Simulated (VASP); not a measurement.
These are PBEsol GGA, VASP's PBE PAW potentials (set 64) (plane waves; VASP 6.6.1) values and carry that method's errors.

VASP input:

File POSCAR:
```
Na2S
3.2494930
  0.0000000000   1.0000000546   1.0000000546
  1.0000000546   0.0000000000   1.0000000546
  1.0000000546   1.0000000546   0.0000000000
Na S
2 1
Cart
  0.5000000273   0.5000000273   0.5000000273
  1.5000000819   1.5000000819   1.5000000819
  1.0000000546   0.0000000000   1.0000000546
```

KPOINTS:
```
K-points
0
G
 6 6 6
0 0 0
```

### INCAR
```
# general
SYSTEM  =Na2S
PREC    =Accurate
ENCUT   =400
LREAL   =.False.
LASPH   =.True.

# electronic loop
EDIFF   =1E-8
NELM    =100
ALGO    =Normal

# smearing
ISMEAR  =0
SIGMA   =0.01

# functional
GGA     =PS

# ions
IBRION  =8
NSW     =1

# output
LWAVE   =.False.
LCHARG  =.False.

# other
LEPSILON=.True.
```

POTCAR, in this order: Na_pv S (PBE.64 set). Program: vasp_std.

The resulting files:

**OSZICAR**
```
...
RMM:   5    -0.443440744506E+00   -0.38859E-06   -0.19046E-06   832   0.945E-03
RMM:   6    -0.443440755328E+00   -0.10822E-07   -0.19820E-07   842   0.277E-03
RMM:   7    -0.443440753928E+00    0.13995E-08   -0.32005E-08   790   0.938E-04
 Linear response to external field, progress :
  Direction:   1
       N       E                     dE             d eps       ncg     rms          rms(c)
RMM:   1    -0.460001849688E+00   -0.46000E+00   -0.11166E+00  1232   0.643E+00
RMM:   2    -0.563420912692E+00   -0.10342E+00   -0.49651E-02  1642   0.123E+00    0.149E+00
RMM:   3    -0.507993571550E+00    0.55427E-01   -0.91297E-02  1405   0.118E+00    0.722E-01
RMM:   4    -0.528081497793E+00   -0.20088E-01   -0.81546E-02  1501   0.114E+00    0.241E-01
RMM:   5    -0.554728823685E+00   -0.26647E-01   -0.53857E-03  1515   0.489E-01    0.964E-02
RMM:   6    -0.553518600766E+00    0.12102E-02   -0.25003E-04  1443   0.971E-02    0.612E-02
RMM:   7    -0.552868352842E+00    0.65025E-03   -0.64668E-04  1455   0.923E-02    0.195E-02
RMM:   8    -0.553780041579E+00   -0.91169E-03   -0.18561E-05  1399   0.331E-02    0.371E-03
RMM:   9    -0.553771263467E+00    0.87781E-05   -0.21505E-06  1588   0.925E-03    0.379E-03
RMM:  10    -0.553802244990E+00   -0.30982E-04   -0.72682E-06  1441   0.710E-03    0.717E-04
RMM:  11    -0.553796327132E+00    0.59179E-05    0.29743E-07  1448   0.216E-03    0.472E-04
RMM:  12    -0.553792480617E+00    0.38465E-05    0.51962E-07  1607   0.966E-04    0.967E-05
RMM:  13    -0.553792209446E+00    0.27117E-06    0.39443E-07  1383   0.277E-04    0.466E-05
RMM:  14    -0.553791670765E+00    0.53868E-06    0.19438E-07   792   0.807E-05    0.281E-05
RMM:  15    -0.553791645256E+00    0.25509E-07    0.75117E-08   590   0.580E-05    0.361E-06
 Linear response to external field, progress :
  Direction:   2
       N       E                     dE             d eps       ncg     rms          rms(c)
RMM:   1    -0.449461251452E+00   -0.44946E+00   -0.10112E+00  1233   0.644E+00
RMM:   2    -0.563445483464E+00   -0.11398E+00   -0.53830E-02  1650   0.126E+00    0.150E+00
RMM:   3    -0.507987245582E+00    0.55458E-01   -0.90902E-02  1407   0.118E+00    0.720E-01
RMM:   4    -0.528174261271E+00   -0.20187E-01   -0.82820E-02  1501   0.115E+00    0.241E-01
RMM:   5    -0.554880501479E+00   -0.26706E-01   -0.55989E-03  1520   0.494E-01    0.997E-02
RMM:   6    -0.553476614420E+00    0.14039E-02   -0.32311E-04  1434   0.104E-01    0.580E-02
RMM:   7    -0.552853392207E+00    0.62322E-03   -0.69528E-04  1475   0.953E-02    0.190E-02
RMM:   8    -0.553789046242E+00   -0.93565E-03   -0.20715E-05  1384   0.342E-02    0.361E-03
RMM:   9    -0.553773510279E+00    0.15536E-04    0.63801E-06  1617   0.975E-03    0.345E-03
RMM:  10    -0.553802117543E+00   -0.28607E-04   -0.48295E-06  1489   0.655E-03    0.624E-04
RMM:  11    -0.553795225076E+00    0.68925E-05    0.24628E-06  1450   0.191E-03    0.402E-04
RMM:  12    -0.553792219703E+00    0.30054E-05   -0.10006E-06  1620   0.912E-04    0.683E-05
RMM:  13    -0.553791648124E+00    0.57158E-06    0.75680E-07  1286   0.208E-04    0.184E-05
RMM:  14    -0.553791325748E+00    0.32238E-06    0.28876E-08   659   0.821E-05    0.128E-05
RMM:  15    -0.553791310100E+00    0.15648E-07   -0.14325E-10   422   0.563E-05    0.213E-06
 Linear response to external field, progress :
  Direction:   3
       N       E                     dE             d eps       ncg     rms          rms(c)
RMM:   1    -0.450063377612E+00   -0.45006E+00   -0.10172E+00  1230   0.644E+00
RMM:   2    -0.563444491160E+00   -0.11338E+00   -0.53872E-02  1651   0.126E+00    0.150E+00
RMM:   3    -0.507987588063E+00    0.55457E-01   -0.90917E-02  1408   0.118E+00    0.720E-01
RMM:   4    -0.528173207578E+00   -0.20186E-01   -0.82813E-02  1502   0.115E+00    0.241E-01
RMM:   5    -0.554879122344E+00   -0.26706E-01   -0.55945E-03  1518   0.494E-01    0.996E-02
RMM:   6    -0.553476442327E+00    0.14027E-02   -0.32292E-04  1432   0.104E-01    0.580E-02
RMM:   7    -0.552852161712E+00    0.62428E-03   -0.69425E-04  1474   0.952E-02    0.190E-02
RMM:   8    -0.553788720934E+00   -0.93656E-03   -0.18501E-05  1383   0.342E-02    0.360E-03
RMM:   9    -0.553773298674E+00    0.15422E-04    0.69069E-06  1616   0.974E-03    0.345E-03
RMM:  10    -0.553802011053E+00   -0.28712E-04   -0.42195E-06  1484   0.655E-03    0.622E-04
RMM:  11    -0.553795074465E+00    0.69366E-05   -0.16868E-06  1452   0.191E-03    0.403E-04
RMM:  12    -0.553792082684E+00    0.29918E-05   -0.19045E-07  1614   0.912E-04    0.675E-05
RMM:  13    -0.553791481727E+00    0.60096E-06    0.65911E-07  1286   0.210E-04    0.183E-05
RMM:  14    -0.553791173108E+00    0.30862E-06    0.13714E-07   676   0.834E-05    0.123E-05
RMM:  15    -0.553791158734E+00    0.14374E-07    0.66349E-09   452   0.560E-05    0.191E-06
 Linear response DOF=           2
 Linear response progress:
  Degree of freedom:   1/  2
       N       E                     dE             d eps       ncg     rms          rms(c)
RMM:   1    -0.158546061568E+00   -0.15855E+00   -0.32251E-01  1346   0.698E+00
RMM:   2    -0.162452187353E+00   -0.39061E-02   -0.22769E-02  2080   0.132E+00    0.197E-02
RMM:   3    -0.162570778181E+00   -0.11859E-03   -0.45968E-04  2162   0.233E-01    0.927E-03
RMM:   4    -0.162602460679E+00   -0.31682E-04   -0.87567E-05  2601   0.103E-01    0.360E-03
RMM:   5    -0.162608660747E+00   -0.62001E-05   -0.33525E-06  2381   0.174E-02    0.173E-03
RMM:   6    -0.162616150968E+00   -0.74902E-05   -0.67735E-07  2455   0.808E-03    0.680E-04
RMM:   7    -0.162615183588E+00    0.96738E-06   -0.22574E-07  2587   0.273E-03    0.267E-04
RMM:   8    -0.162614511313E+00    0.67227E-06   -0.88163E-09  2468   0.122E-03    0.150E-04
RMM:   9    -0.162614226355E+00    0.28496E-06   -0.11122E-08  2431   0.687E-04    0.320E-05
RMM:  10    -0.162614228060E+00   -0.17052E-08   -0.29268E-08  2764   0.328E-04    0.127E-05
 Linear response progress:
  Degree of freedom:   2/  2
       N       E                     dE             d eps       ncg     rms          rms(c)
RMM:   1    -0.109828035789E+00   -0.10983E+00    0.57535E-02  1615   0.172E+00
RMM:   2    -0.110483337360E+00   -0.65530E-03   -0.17833E-03  1426   0.283E-01    0.788E-02
RMM:   3    -0.110915561221E+00   -0.43222E-03   -0.30207E-04  1437   0.996E-02    0.370E-02
RMM:   4    -0.111422027700E+00   -0.50647E-03   -0.19047E-04  1373   0.687E-02    0.180E-02
RMM:   5    -0.111403671102E+00    0.18357E-04   -0.14715E-05  1460   0.272E-02    0.657E-03
RMM:   6    -0.111407963915E+00   -0.42928E-05   -0.53709E-07  1563   0.652E-03    0.615E-03
RMM:   7    -0.111428415846E+00   -0.20452E-04   -0.12018E-06  1328   0.539E-03    0.253E-03
RMM:   8    -0.111424081029E+00    0.43348E-05   -0.11858E-08  1486   0.164E-03    0.974E-04
RMM:   9    -0.111418570750E+00    0.55103E-05    0.22327E-07  1417   0.113E-03    0.159E-04
RMM:  10    -0.111419800497E+00   -0.12297E-05   -0.23618E-06  1564   0.303E-04    0.125E-04
RMM:  11    -0.111420393579E+00   -0.59308E-06   -0.39077E-07  1485   0.125E-04    0.120E-04
RMM:  12    -0.111420535505E+00   -0.14193E-06    0.86198E-07  1551   0.749E-05    0.332E-05
RMM:  13    -0.111420518340E+00    0.17165E-07    0.63362E-07  1559   0.171E-05    0.263E-05
RMM:  14    -0.111420503912E+00    0.14428E-07    0.97761E-08  1509   0.115E-05    0.689E-06
RMM:  15    -0.111420501284E+00    0.26274E-08    0.20809E-08  1290   0.429E-06    0.162E-06
 Linear response finished
```

**OUTCAR**
```
------------------------ aborting loop because EDIFF is reached ----------------------------------------

 HEAD OF MICROSCOPIC STATIC DIELECTRIC TENSOR (INDEPENDENT PARTICLE, excluding Hartree and local field effects)
 ------------------------------------------------------
           3.972125     0.000000     0.000000
          -0.000000     3.972125     0.000000
          -0.000000     0.000000     3.972125
 ------------------------------------------------------

 MACROSCOPIC STATIC DIELECTRIC TENSOR (including local field effects in DFT)
 ------------------------------------------------------
           3.573009     0.000000    -0.000000
           0.000000     3.573009    -0.000000
           0.000000     0.000000     3.573009
 ------------------------------------------------------

 PIEZOELECTRIC TENSOR (including local field effects)  for field in x, y, z        (e  Angst)
          XX          YY          ZZ          XY          YZ          ZX
  --------------------------------------------------------------------------------
  x     0.00000     0.00000     0.00000     0.00000     0.00000     0.00000
  y     0.00000     0.00000     0.00000     0.00000     0.00000     0.00000
  z     0.00000     0.00000     0.00000     0.00000     0.00000     0.00000

 PIEZOELECTRIC TENSOR (including local field effects)  for field in x, y, z        (C/m^2)
          XX          YY          ZZ          XY          YZ          ZX
  --------------------------------------------------------------------------------
  x     0.00000     0.00000     0.00000     0.00000     0.00000     0.00000
  y     0.00000     0.00000     0.00000     0.00000     0.00000     0.00000
  z     0.00000     0.00000     0.00000     0.00000     0.00000     0.00000

 BORN EFFECTIVE CHARGES (including local field effects) (in |e|, cummulative output)
 ---------------------------------------------------------------------------------
 ion    1
    1     0.95613     0.00000     0.00000
    2     0.00000     0.95613    -0.00000
    3     0.00000     0.00000     0.95613
 ion    2
    1     0.95613    -0.00000    -0.00000
    2    -0.00000     0.95613     0.00000
    3     0.00000    -0.00000     0.95613
 ion    3
    1    -1.91225    -0.00000     0.00000
    2     0.00000    -1.91225     0.00000
    3     0.00000     0.00000    -1.91225

   1 f  =    6.203804 THz    38.979647 2PiTHz  206.936612 cm-1    25.656858 meV
             X         Y         Z           dx          dy          dz
      1.624747  1.624747  1.624747    -0.268742    0.362645   -0.000000
      4.874240  4.874240  4.874240    -0.268742    0.362645    0.000000
      0.000000  0.000000  0.000000     0.458311   -0.618453    0.000000

   2 f  =    6.203804 THz    38.979647 2PiTHz  206.936612 cm-1    25.656858 meV
             X         Y         Z           dx          dy          dz
      1.624747  1.624747  1.624747     0.000000    0.000000   -0.451368
      4.874240  4.874240  4.874240     0.000000    0.000000   -0.451368
      0.000000  0.000000  0.000000     0.000000    0.000000    0.769762

   3 f  =    6.203804 THz    38.979647 2PiTHz  206.936612 cm-1    25.656858 meV
             X         Y         Z           dx          dy          dz
      1.624747  1.624747  1.624747    -0.362645   -0.268742    0.000000
      4.874240  4.874240  4.874240    -0.362645   -0.268742   -0.000000
      0.000000  0.000000  0.000000     0.618453    0.458311    0.000000

   4 f  =    5.655808 THz    35.536491 2PiTHz  188.657454 cm-1    23.390533 meV
             X         Y         Z           dx          dy          dz
      1.624747  1.624747  1.624747    -0.000000   -0.000000   -0.707107
      4.874240  4.874240  4.874240    -0.000000   -0.000000    0.707107
      0.000000  0.000000  0.000000     0.000000    0.000000    0.000000

   5 f  =    5.655808 THz    35.536491 2PiTHz  188.657454 cm-1    23.390533 meV
             X         Y         Z           dx          dy          dz
      1.624747  1.624747  1.624747     0.702650    0.079267   -0.000000
      4.874240  4.874240  4.874240    -0.702650   -0.079267    0.000000
      0.000000  0.000000  0.000000    -0.000000    0.000000    0.000000

   6 f  =    5.655808 THz    35.536491 2PiTHz  188.657454 cm-1    23.390533 meV
             X         Y         Z           dx          dy          dz
      1.624747  1.624747  1.624747    -0.079267    0.702650    0.000000
      4.874240  4.874240  4.874240     0.079267   -0.702650   -0.000000
      0.000000  0.000000  0.000000     0.000000    0.000000    0.000000

   7 f/i=    0.021409 THz     0.134516 2PiTHz    0.714123 cm-1     0.088540 meV
             X         Y         Z           dx          dy          dz
      1.624747  1.624747  1.624747     0.540758    0.062026   -0.000000
      4.874240  4.874240  4.874240     0.540758    0.062026    0.000000
      0.000000  0.000000  0.000000     0.634173    0.072741    0.000000

   8 f/i=    0.021409 THz     0.134516 2PiTHz    0.714123 cm-1     0.088540 meV
             X         Y         Z           dx          dy          dz
      1.624747  1.624747  1.624747    -0.062026    0.540758    0.000000
      4.874240  4.874240  4.874240    -0.062026    0.540758   -0.000000
      0.000000  0.000000  0.000000    -0.072741    0.634173    0.000000

   9 f/i=    0.021409 THz     0.134516 2PiTHz    0.714123 cm-1     0.088540 meV
             X         Y         Z           dx          dy          dz
      1.624747  1.624747  1.624747     0.000000    0.000000    0.544304
      4.874240  4.874240  4.874240     0.000000    0.000000    0.544304
      0.000000  0.000000  0.000000     0.000000    0.000000    0.638331

 MACROSCOPIC STATIC DIELECTRIC TENSOR IONIC CONTRIBUTION
 ------------------------------------------------------
           3.237613     0.000000     0.000000
           0.000000     3.237613    -0.000000
           0.000000    -0.000000     3.237613
 ------------------------------------------------------

 ELASTIC MODULI CONTR FROM IONIC RELAXATION (kBar)
 Direction    XX          YY          ZZ          XY          YZ          ZX
 --------------------------------------------------------------------------------
 XX          -0.0000     -0.0000     -0.0000     -0.0000     -0.0000     -0.0000
...
```
(Selected blocks of OUTCAR.)

The dielectric response may not be converged in the k-mesh; for small gaps it tends to come out too large.

The compound is Na2S in the antifluorite structure. It was relaxed first.
